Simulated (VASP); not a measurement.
# Na2HgTeO (P1) in VASP: single point with PBEsol

Aim: the single point of Na2HgTeO with PBEsol.

Program: VASP 6.6.1. These are calculated values, not measurements. Logs are shortened: lines on timing, memory, paths and dates and some standing lists are left out, and cuts for length are marked.

### 1 The cell of the first run

The typed cell holds 5 atoms: a = 8.210 Å, b = 8.210 Å, c = 8.210 Å, α = 150.51°, β = 150.51°, γ = 42.19°.

### 2 Single point, PBEsol (atoms displaced along a vibrational mode)

The input, INCAR:

```
ALGO = Normal
EDIFF = 1E-6
ENCUT = 520
GGA = PS
ISIF = 2
ISMEAR = 1
KPAR = 4
LASPH = T
LCHARG = F
LREAL = F
LWAVE = F
NBANDS = 27
NELM = 60
PREC = Accurate
SIGMA = 0.2
```

The input, KPOINTS:

```
k-points
0
Gamma
  12 12 12
```

The input, POSCAR:

```
Na2HgTeO
1.0
   -2.0895084387      2.0895084387      7.6596616985
    2.0895084387     -2.0895084387      7.6596616985
    2.0895084387      2.0895084387     -7.6596616985
Na Hg O Te
2 1 1 1
Direct
    0.3044251342      0.3010668464      0.0001647793
    0.7285750222      0.5961468713      0.0064977823
    0.0220116345      0.0280928678     -0.0002983847
    0.0748970983      0.2269978039     -0.0074630452
    0.8605292367      0.8563630373      0.0002044207
```

Potentials or basis: VASP PAW PBE potentials, release 64 (Na_pv, Hg, O, Te).

The run is started by

```
cat potpaw_PBE.64/Na_pv/POTCAR potpaw_PBE.64/Hg/POTCAR potpaw_PBE.64/O/POTCAR potpaw_PBE.64/Te/POTCAR > POTCAR
mpirun -np 4 vasp_std > vasp.out
```

OUTCAR:

```text
EDIFF = 1E-6
   ENCUT = 520
   GGA = PS
   ISIF = 2
   ISMEAR = 1
   LASPH = T
   LREAL = F
   NELM = 60
   PREC = Accurate

 ion  position               nearest neighbor table
   1  0.304  0.301  0.000-   4 2.31   5 3.07   5 3.08   5 3.08   5 3.08
   2  0.729  0.596  0.006-   4 2.12   5 3.08   3 3.27
   3  0.022  0.028  1.000-   4 2.03   5 2.56   2 3.27
   4  0.075  0.227  0.993-   3 2.03   2 2.12   1 2.31
   5  0.861  0.856  0.000-   3 2.56   1 3.07   1 3.08   2 3.08   1 3.08   1 3.08

  LATTYP: Found a body centered tetragonal cell.
 ALAT       =     4.1790168774
 C/A-ratio  =     3.6657720814

  Lattice vectors:

 A1 = (  -2.0895084387,   2.0895084387,   7.6596616985)
 A2 = (   2.0895084387,  -2.0895084387,   7.6596616985)
 A3 = (   2.0895084387,   2.0895084387,  -7.6596616985)

Analysis of symmetry for initial positions (statically):
=====================================================================
 Subroutine PRICEL returns:
 Original cell was already a primitive cell.

 Routine SETGRP: Setting up the symmetry group for a
 body centered tetragonal supercell.

 Subroutine GETGRP returns: Found  1 space group operations
 (whereof  1 operations were pure point group operations)
 out of a pool of 16 trial point group operations.

The static configuration has the point symmetry C_1 .

Analysis of symmetry for dynamics (positions and initial velocities):
=====================================================================
 Subroutine PRICEL returns:
 Original cell was already a primitive cell.

 Routine SETGRP: Setting up the symmetry group for a
 body centered tetragonal supercell.

 Subroutine GETGRP returns: Found  1 space group operations
 (whereof  1 operations were pure point group operations)
 out of a pool of 16 trial point group operations.

The dynamic configuration has the point symmetry C_1 .

 Subroutine INISYM returns: Found  1 space group operations
 (whereof  1 operations are pure point group operations),
 and found     1 'primitive' translations

----------------------------------------------------------------------------------------

                                     Primitive cell

  volume of cell :     133.7697

  direct lattice vectors                    reciprocal lattice vectors
    -2.089508439  2.089508439  7.659661698     0.000000000  0.239290730  0.065277034
     2.089508439 -2.089508439  7.659661698     0.239290730  0.000000000  0.065277034
     2.089508439  2.089508439 -7.659661698     0.239290730  0.239290730  0.000000000

  length of vectors
     8.209903067  8.209903067  8.209903067     0.248034564  0.248034564  0.338408196

  position of ions in fractional coordinates (direct lattice)
     0.304425134  0.301066846  0.000164779
     0.728575022  0.596146871  0.006497782
     0.022011634  0.028092868  0.999701615
     0.074897098  0.226997804  0.992536955
     0.860529237  0.856363037  0.000204421

  ion indices of the primitive-cell ions
   primitive index   ion index
                 1           1
                 2           2
                 3           3
                 4           4
                 5           5

----------------------------------------------------------------------------------------

 KPOINTS: k-points

Automatic generation of k-mesh.
 Grid dimensions read from file:
 generate k-points for:   12   12   12

 Generating k-lattice:

  Cartesian coordinates                     Fractional coordinates (reciprocal lattice)
     0.000000000  0.019940894  0.005439753     0.083333333  0.000000000  0.000000000
     0.019940894  0.000000000  0.005439753     0.000000000  0.083333333  0.000000000
     0.019940894  0.019940894  0.000000000     0.000000000  0.000000000  0.083333333

  Length of vectors
     0.020669547  0.020669547  0.028200683

  Shift w.r.t. Gamma in fractional coordinates (k-lattice)
     0.000000000  0.000000000  0.000000000

 Subroutine IBZKPT returns following result:
 ===========================================

 Found    868 irreducible k-points:

 Following reciprocal coordinates:
            Coordinates               Weight
  0.000000  0.000000  0.000000      1.000000
  0.083333  0.000000 -0.000000      2.000000
  0.000000  0.083333 -0.000000      2.000000
  0.000000  0.083333 -0.083333      2.000000
  0.083333  0.000000 -0.083333      2.000000
  0.166667  0.000000 -0.000000      2.000000
[... 16 lines left out ...]
  0.000000  0.500000 -0.000000      1.000000
  0.000000  0.500000  0.500000      1.000000
 [... further k-points ...]
   k-points           NKPTS =    868   k-points in BZ     NKDIM =    868   number of bands    NBANDS=     27
   number of dos      NEDOS =    301   number of ions     NIONS =      5
   total plane-waves  NPLWV = 262144
   dimension x,y,z NGX =    64 NGY =   64 NGZ =   64
   dimension x,y,z NGXF=   128 NGYF=  128 NGZF=  128
   ions per type =               2   1   1   1
   NGX,Y,Z   is equivalent  to a cutoff of  12.96, 12.96, 12.96 a.u.
   NGXF,Y,Z  is equivalent  to a cutoff of  25.92, 25.92, 25.92 a.u.
 SYSTEM =  unknown system
   PREC   = accura    normal or accurate (medium, high low for compatibility)
   ISTART =      0    job   : 0-new  1-cont  2-samecut
   ICHARG =      2    charge: 1-file 2-atom 10-const
   ISPIN  =      1    spin polarized calculation?
   LNONCOLLINEAR =      F non collinear calculations
   LSORBIT =      F    spin-orbit coupling
   LASPH  =      T    aspherical Exc in radial PAW
   ENCUT  =  520.0 eV  38.22 Ry    6.18 a.u.  15.26 15.26 15.26*2*pi/ulx,y,z
   NELM   =     60;   NELMIN=  2; NELMDL= -5     # of ELM steps
   EDIFF  = 0.1E-05   stopping-criterion for ELM
   LREAL  =      F    real-space projection
   EDIFFG = 0.1E-04   stopping-criterion for IOM
   NSW    =      0    number of steps for IOM
   IBRION =     -1    ionic relax: 0-MD 1-quasi-New 2-CG
   NFREE  =      0    steps in history (QN), initial steepest desc. (CG)
   ISIF   =      2    stress and relaxation
   ISYM   =      2    0-nonsym 1-usesym 2-fastsym
   POTIM  = 0.5000    time-step for ionic-motion
   TEBEG  =    0.0;   TEEND  =   0.0 temperature during run
   PSTRESS=    0.0 pullay stress
   NELECT =      38.0000    total number of electrons
   NUPDOWN=      -1.0000    fix difference up-down
   EMIN   =  10.00;   EMAX   =-10.00  energy-range for DOS
   EFERMI =   0.00;   METHOD = LEGACY
   ISMEAR =     1;   SIGMA  =   0.20  broadening in eV -4-tet -1-fermi 0-gaus
   EFERMI_NEDOS =   21; number of points for ismear=-14 and -15
   IALGO  =     38    algorithm
   IMIX   =      4    mixing-type and parameters
     AMIX     =   0.40;   BMIX     =  1.00
     AMIX_MAG =   1.60;   BMIX_MAG =  1.00
  volume/ion in A,a.u.               =      26.75       180.54
  Fermi-wavevector in a.u.,A,eV,Ry     =   1.076176  2.033678 15.757661  1.158155
  Thomas-Fermi vector in A             =   2.212053
   LORBIT       =      0    0 simple, 1 ext, 2 COOP (PROOUT), +10 PAW based schemes
   GGA     = PS    functional components
   LHFCALC =     F    Hartree Fock is set to
   AEXX    =    0.0000 exact exchange contribution
   IVDW    =     0    specifies the selected vdW correction
   LEPSILON=     F    determine dielectric tensor
   LRPA    =     F    only Hartree local field effects (RPA)
 non-spin polarized calculation
 Methfessel and Paxton  Order N= 1 SIGMA  =   0.20
  energy-cutoff  :      520.00
  volume of cell :      133.77
 maximum number of plane-waves:      3618
 NGX is ok and might be reduce to    64
   NGX = 31   NGY = 31   NGZ = 31

 number of electron      37.9999998 magnetization

 Free energy of the ion-electron system (eV)
  ---------------------------------------------------
  ext. energy  EPLUGINS =         0.00000000
  ---------------------------------------------------
  free energy    TOTEN  =       -15.24747595 eV

  energy without entropy =      -15.25094044  energy(sigma->0) =      -15.24863078

 E-fermi :   1.7793     XC(G=0):  -8.1091

 val. band max:        1.7676154036   @ k =  -0.0833  -0.0833   0.0833
 cond. band min:       1.7951940111   @ k =   0.0833   0.0000  -0.0000
 fundamental gap:      0.0275786075
 Fermi energy:         1.7792505296

 k-point     1 :       0.0000    0.0000    0.0000
  band No.  band energies     occupation
      1     -22.3305      2.00000
      2     -22.2539      2.00000
      3     -22.2352      2.00000
      4     -21.3657      2.00000
      5     -21.3617      2.00000
      6     -21.3370      2.00000
[... 19 lines left out ...]
     26       7.5696      0.00000
     27       9.0248      0.00000

 k-point     2 :       0.0833    0.0000   -0.0000
  band No.  band energies     occupation
      1     -22.3305      2.00000
      2     -22.2543      2.00000
      3     -22.2354      2.00000
      4     -21.3660      2.00000
      5     -21.3620      2.00000
      6     -21.3370      2.00000
[... 19 lines left out ...]
     26       8.0038      0.00000
     27       9.1916      0.00000

 k-point     3 :       0.0000    0.0833   -0.0000
  band No.  band energies     occupation
      1     -22.3305      2.00000
      2     -22.2540      2.00000
      3     -22.2357      2.00000
      4     -21.3660      2.00000
      5     -21.3620      2.00000
      6     -21.3370      2.00000
[... 19 lines left out ...]
     26       7.8642      0.00000
     27       9.1535      0.00000

 k-point     4 :       0.0000    0.0833   -0.0833
  band No.  band energies     occupation
      1     -22.3305      2.00000
      2     -22.2543      2.00000
      3     -22.2354      2.00000
      4     -21.3660      2.00000
      5     -21.3620      2.00000
      6     -21.3370      2.00000
[... 19 lines left out ...]
     26       7.8492      0.00000
     27       9.1513      0.00000

 k-point     5 :       0.0833    0.0000   -0.0833
  band No.  band energies     occupation
      1     -22.3305      2.00000
      2     -22.2540      2.00000
      3     -22.2357      2.00000
      4     -21.3660      2.00000
      5     -21.3620      2.00000
      6     -21.3370      2.00000
[... 19 lines left out ...]
     26       8.0072      0.00000
     27       9.1875      0.00000

 k-point     6 :       0.1667    0.0000   -0.0000
  band No.  band energies     occupation
      1     -22.3304      2.00000
      2     -22.2554      2.00000
      3     -22.2357      2.00000
      4     -21.3670      2.00000
      5     -21.3624      2.00000
      6     -21.3368      2.00000
[... 444 lines left out ...]
      1     -22.3300      2.00000
      2     -22.2567      2.00000
      3     -22.2404      2.00000
      4     -21.3725      2.00000
      5     -21.3621      2.00000
      6     -21.3362      2.00000
[... 19 lines left out ...]
     26       8.5692      0.00000
     27       9.3410      0.00000

 k-point    22 :       0.5000    0.0000   -0.0000
  band No.  band energies     occupation
      1     -22.3300      2.00000
      2     -22.2606      2.00000
      3     -22.2364      2.00000
      4     -21.3729      2.00000
      5     -21.3622      2.00000
      6     -21.3362      2.00000
[... 19 lines left out ...]
     26       8.5381      0.00000
     27       9.2268      0.00000

 k-point    23 :       0.0000    0.5000   -0.0000
  band No.  band energies     occupation
      1     -22.3300      2.00000
      2     -22.2571      2.00000
      3     -22.2407      2.00000
      4     -21.3731      2.00000
      5     -21.3621      2.00000
      6     -21.3361      2.00000
[... 19 lines left out ...]
     26       8.2718      0.00000
     27       9.2025      0.00000

 k-point    24 :       0.0000    0.5000    0.5000
  band No.  band energies     occupation
      1     -22.3300      2.00000
      2     -22.2606      2.00000
      3     -22.2364      2.00000
      4     -21.3729      2.00000
      5     -21.3622      2.00000
      6     -21.3362      2.00000
[... 19 lines left out ...]
     26       8.2229      0.00000
     27       9.1956      0.00000

 [... further k-points ...]

------------------------ aborting loop because EDIFF is reached ----------------------------------------

  FORCE on cell =-STRESS in cart. coord.  units (eV):
  Direction    XX          YY          ZZ          XY          YZ          ZX
  --------------------------------------------------------------------------------------
  -------------------------------------------------------------------------------------
  Total        1.4252000      1.4462247     -0.5067198     -1.0998402     -0.2456617      0.2306494
  in kB       17.0698049     17.3216209     -6.0690488    -13.1729288     -2.9423224      2.7625179
  external PRESSURE =       9.4407923 kB  Pullay stress =       0.0000000 kB

 VOLUME and BASIS-vectors are now :
 -----------------------------------------------------------------------------
  energy-cutoff  :      520.00
  volume of cell :      133.77
      direct lattice vectors                 reciprocal lattice vectors
    -2.089508439  2.089508439  7.659661698     0.000000000  0.239290730  0.065277034
     2.089508439 -2.089508439  7.659661698     0.239290730  0.000000000  0.065277034
     2.089508439  2.089508439 -7.659661698     0.239290730  0.239290730  0.000000000

 POSITION                                       TOTAL-FORCE (eV/Angst)
 -----------------------------------------------------------------------------------
     -0.00667      0.00736      4.63660        -0.006902      0.006893     -0.066467
     -0.26313      0.29029     10.09715         0.484578     -0.431648      0.042248
      2.10159      2.07618     -7.27359         0.167510     -0.186632      0.395999
      2.39173      1.75610     -5.29008        -0.586944      0.546971     -0.299772
     -0.00828      0.00913     13.14925        -0.058242      0.064416     -0.072009
 -----------------------------------------------------------------------------------
    total drift:                                0.000283     -0.000324      0.000641

  FREE ENERGIE OF THE ION-ELECTRON SYSTEM (eV)
  ---------------------------------------------------
  free  energy   TOTEN  =       -15.2474759527 eV

  energy  without entropy=      -15.2509404395  energy(sigma->0) =      -15.24863078
```

It took 37 min on 4 MPI ranks of Intel Xeon Platinum 8259CL at 2.50GHz (Skylake/Cascade Lake), shared host; peak memory 3.1 GiB.

Results:

```
Free energy            : -15.2475 eV
Pressure               : 0.9 GPa
Largest force          : 0.856 eV/Å
Band gap on the k mesh : zero (bands 19 and 20 overlap by 0.02 eV)
```

Forces in eV/Å, atoms in the order of the input:
```
Na  -0.007  0.007 -0.066
Na   0.485 -0.432  0.042
Hg   0.168 -0.187  0.396
O   -0.587  0.547 -0.300
Te  -0.058  0.064 -0.072
```

Caveat: the cell differs from its parent crystal (atoms displaced along a vibrational mode); the PAW data sets were made with another functional, which shifts forces and pressure a little; spin-orbit coupling is left out, which moves the levels of the heavy elements.

The gap in the log of VASP goes by the Fermi energy; the results here count the filled bands.